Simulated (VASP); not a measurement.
Level of theory: modified Becke-Johnson potential (mBJ), VASP's PBE PAW potentials (set 64) (plane waves; VASP).

A VASP calculation is set up with these files.

File KPOINTS_OPT:
```
k-points along high-symmetry lines
15
Line-mode
Reciprocal
  0.000000   0.000000   0.000000 ! GAMMA
  0.500000   0.500000   0.000000 ! S

  0.000000   0.000000   0.000000 ! GAMMA
  0.000000   0.000000   0.500000 ! Z

  0.000000   0.000000   0.000000 ! GAMMA
  0.500000   0.000000   0.000000 ! X

  0.000000   0.000000   0.000000 ! GAMMA
  0.000000   0.500000   0.000000 ! Y

  0.000000   0.000000   0.000000 ! GAMMA
  0.500000   0.000000   0.500000 ! U

  0.000000   0.000000   0.000000 ! GAMMA
  0.000000   0.500000   0.500000 ! T

  0.500000   0.500000   0.000000 ! S
  0.500000   0.500000   0.500000 ! R

  0.000000   0.000000   0.500000 ! Z
  0.500000   0.500000   0.500000 ! R
```

**KPOINTS**
```
Automatic mesh
0
Gamma
7 7 5
0 0 0
```

File POSCAR:
```
HgTe
12.8282720
  0.3629785634   0.0000000000   0.0000000000
  0.0000000000   0.3629785634   0.0000000000
  0.0000000000   0.0000000000   0.4999999809
Hg Te
2 2
direct
  0.0000000000   0.0000000000   0.0000000000
  0.5000000000   0.5000000000   0.5000000000
  0.5000000000   0.0000000000   0.2500000000
  0.0000000000   0.5000000000   0.7500000000
```

**INCAR**
```
LMIXTAU=.TRUE.
LCHARG=.FALSE.
LREAL=.FALSE.
SYSTEM=HgTe
SIGMA=0.05
ISMEAR=0
LORBIT=11   ! lm-projected
PREC=Accurate
LASPH=.TRUE.   ! aspherical one-centre terms
NELM=200
ISIF=0
ENCUT=400
METAGGA=MBJ
LWAVE=.FALSE.
EDIFF=1E-6   ! SCF stop (eV)
LMAXMIX=6
ALGO=Normal   ! blocked Davidson
```

POTCAR, in this order: Hg Te (PBE.64 set). Program: vasp_std. Read from the step before: WAVECAR.

Output of the run:

**OSZICAR**
```
       N       E                     dE             d eps       ncg     rms          rms(c)
DAV:   1     0.277809545560E+04    0.27781E+04   -0.26502E+00  1320   0.161E+01    0.574E+00
DAV:   2     0.277819388001E+04    0.98424E-01   -0.16201E+00  1332   0.719E+00    0.425E+00
DAV:   3     0.277844289072E+04    0.24901E+00   -0.16469E-01  1422   0.253E+00    0.340E+00
DAV:   4     0.277912988856E+04    0.68700E+00   -0.10545E+00  1332   0.747E+00    0.289E+00
DAV:   5     0.277892581333E+04   -0.20408E+00   -0.60575E-01  1320   0.616E+00    0.122E+00
DAV:   6     0.277912493107E+04    0.19912E+00   -0.20593E-02  1368   0.122E+00    0.138E-01
DAV:   7     0.277924631798E+04    0.12139E+00   -0.23031E-02  1350   0.796E-01    0.454E-01
DAV:   8     0.277921332078E+04   -0.32997E-01   -0.14116E-02  1374   0.689E-01    0.102E-01
DAV:   9     0.277924773205E+04    0.34411E-01   -0.19494E-03  1320   0.254E-01    0.776E-02
DAV:  10     0.277921769289E+04   -0.30039E-01   -0.73291E-04  1392   0.228E-01    0.136E-01
DAV:  11     0.277923316413E+04    0.15471E-01   -0.36149E-04  1356   0.169E-01    0.457E-02
DAV:  12     0.277923887817E+04    0.57140E-02   -0.14564E-04  1380   0.850E-02    0.261E-02
DAV:  13     0.277924263280E+04    0.37546E-02   -0.14497E-05  1560   0.211E-02    0.155E-02
DAV:  14     0.277924053736E+04   -0.20954E-02   -0.32958E-06  1124   0.168E-02    0.212E-02
DAV:  15     0.277924296720E+04    0.24298E-02   -0.23503E-06  1088   0.125E-02    0.519E-03
DAV:  16     0.277924463003E+04    0.16628E-02   -0.21364E-06   994   0.125E-02    0.578E-03
DAV:  17     0.277924506187E+04    0.43184E-03   -0.86791E-07   714   0.592E-03    0.318E-03
DAV:  18     0.277924504925E+04   -0.12623E-04   -0.83871E-08   666   0.174E-03    0.239E-03
DAV:  19     0.277924501727E+04   -0.31978E-04   -0.14761E-08   660   0.719E-04    0.225E-03
DAV:  20     0.277924456379E+04   -0.45348E-03   -0.92761E-08   660   0.195E-03    0.105E-03
DAV:  21     0.277924496213E+04    0.39833E-03   -0.12575E-07   660   0.266E-03    0.394E-03
DAV:  22     0.277924534288E+04    0.38075E-03   -0.35340E-07   834   0.467E-03    0.452E-03
DAV:  23     0.277924491662E+04   -0.42625E-03   -0.63973E-08   660   0.185E-03    0.154E-03
DAV:  24     0.277924462331E+04   -0.29331E-03   -0.36967E-08   660   0.144E-03    0.848E-04
DAV:  25     0.277924462073E+04   -0.25875E-05   -0.14848E-08   660   0.784E-04    0.929E-04
DAV:  26     0.277924463408E+04    0.13357E-04   -0.41841E-09   660   0.444E-04    0.958E-04
DAV:  27     0.277924455465E+04   -0.79433E-04   -0.44112E-09   660   0.437E-04    0.508E-04
DAV:  28     0.277924452586E+04   -0.28793E-04   -0.16635E-09   660   0.268E-04    0.347E-04
DAV:  29     0.277924448261E+04   -0.43251E-04   -0.51191E-10   660   0.169E-04    0.139E-04
DAV:  30     0.277924446402E+04   -0.18587E-04   -0.38435E-10   660   0.155E-04    0.756E-05
DAV:  31     0.277924444819E+04   -0.15827E-04   -0.11511E-10   660   0.757E-05    0.160E-05
DAV:  32     0.277924444588E+04   -0.23083E-05   -0.56429E-11   660   0.536E-05    0.831E-06
DAV:  33     0.277924444464E+04   -0.12442E-05   -0.83558E-12   660   0.235E-05    0.987E-06
DAV:  34     0.277924444425E+04   -0.39130E-06   -0.14492E-12   660   0.147E-05
   1 F= 0.27792444E+04 E0= 0.27792445E+04  d E =-.207014E-03
       N       E                     dE             ncg
       N       E                     dE             ncg
       N       E                     dE             ncg
       N       E                     dE             ncg
```

**OUTCAR**
```
------------------------ aborting loop because EDIFF is reached ----------------------------------------
  volume of cell :      139.07
      direct lattice vectors                 reciprocal lattice vectors
     4.656387741  0.000000000  0.000000000     0.214758748  0.000000000  0.000000000
     0.000000000  4.656387741  0.000000000     0.000000000  0.214758748  0.000000000
     0.000000000  0.000000000  6.414135755     0.000000000  0.000000000  0.155905649
 POSITION                                       TOTAL-FORCE (eV/Angst)
 -----------------------------------------------------------------------------------
      0.00000      0.00000      0.00000        -0.000000     -0.000000     -0.000000
      2.32819      2.32819      3.20707         0.000000     -0.000000     -0.000000
      2.32819      0.00000      1.60353         0.000000      0.000000     -0.000000
      0.00000      2.32819      4.81060         0.000000      0.000000      0.000000
 -----------------------------------------------------------------------------------
    total drift:                                0.000000      0.000000     -0.000000
  FREE ENERGIE OF THE ION-ELECTRON SYSTEM (eV)
  ---------------------------------------------------
  free  energy   TOTEN  =      2779.2444442482 eV

  energy  without entropy=     2779.2446512622  energy(sigma->0) =     2779.24454776

     CMBJ =    1.0000

     CMBJA=   -0.0120

     CMBJB=    1.0230

     CMBJE=    0.5000

    CMBJ =    1.2596

 total charge

# of ion       s       p       d       tot
------------------------------------------
    1        0.658   0.370   9.338  10.367
    2        0.658   0.370   9.338  10.367
    3        1.358   2.072   0.032   3.461
    4        1.358   2.072   0.032   3.461
--------------------------------------------------
tot          4.032   4.883  18.740  27.656
```
(Selected blocks of OUTCAR.)

File OUTCAR:
```
 val. band max:        2.9637439221   @ k =   0.0000   0.0000   0.0000

 cond. band min:       3.0388389980   @ k =   0.0000   0.0000   0.0000


 Fermi energy:         3.0117022008

 k-point     1 :       0.0000    0.0000    0.0000
  band No.  band energies     occupation
      1      -8.5544      2.00000
      2      -7.8888      2.00000
      3      -4.1809      2.00000
      4      -4.1809      2.00000
      5      -4.1756      2.00000
      6      -3.9370      2.00000
      7      -3.8725      2.00000
      8      -3.8725      2.00000
      9      -3.6671      2.00000
     10      -3.6558      2.00000
     11      -3.6024      2.00000
     12      -3.1886      2.00000
     13      -1.8848      2.00000
     14       0.9086      2.00000
     15       0.9086      2.00000
     16       2.9586      1.86681
     17       2.9586      1.86681
     18       2.9637      1.82505
     19       3.0388      0.44276
     20       5.2229      0.00000
     21       6.1609      0.00000
     22       7.6904      0.00000

 k-point     2 :       0.1429    0.0000    0.0000
  band No.  band energies     occupation
      1      -8.4958      2.00000
      2      -7.8919      2.00000
      3      -4.1671      2.00000
      4      -4.1535      2.00000
      5      -4.1479      2.00000
      6      -3.9501      2.00000
      7      -3.8901      2.00000
      8      -3.8353      2.00000
      9      -3.6714      2.00000
     10      -3.6547      2.00000
     11      -3.6145      2.00000
     12      -3.1499      2.00000
     13      -1.9127      2.00000
     14       0.6611      2.00000
     15       1.0270      2.00000
     16       1.6415      2.00000
     17       2.7532      2.00000
     18       2.8855      1.99964
     19       4.0501      0.00000
     20       5.4439      0.00000
     21       6.6219      0.00000
     22       7.6242      0.00000

 k-point     3 :       0.2857    0.0000    0.0000
  band No.  band energies     occupation
      1      -8.3425      2.00000
...
```

mBJ is a potential without an energy functional, so only the levels count. Unless said otherwise, spin-orbit coupling is left out, though it shifts the bands of the heavy elements here.

The compound is HgTe in the zinc blende structure. This cell is a film held at an in-plane strain of +1 % and +1 %, modelled as a strained bulk crystal without surfaces. The band edges printed in OUTCAR are those of the 7×7×5 mesh alone. Among the points sampled along the high-symmetry lines, the highest level of the valence band lies at the first point off Γ towards X, at 3.020 eV, about 0.02 eV below the lowest conduction level, which is at Γ. The points are too sparse near Γ to tell whether a gap remains or the bands touch between them.
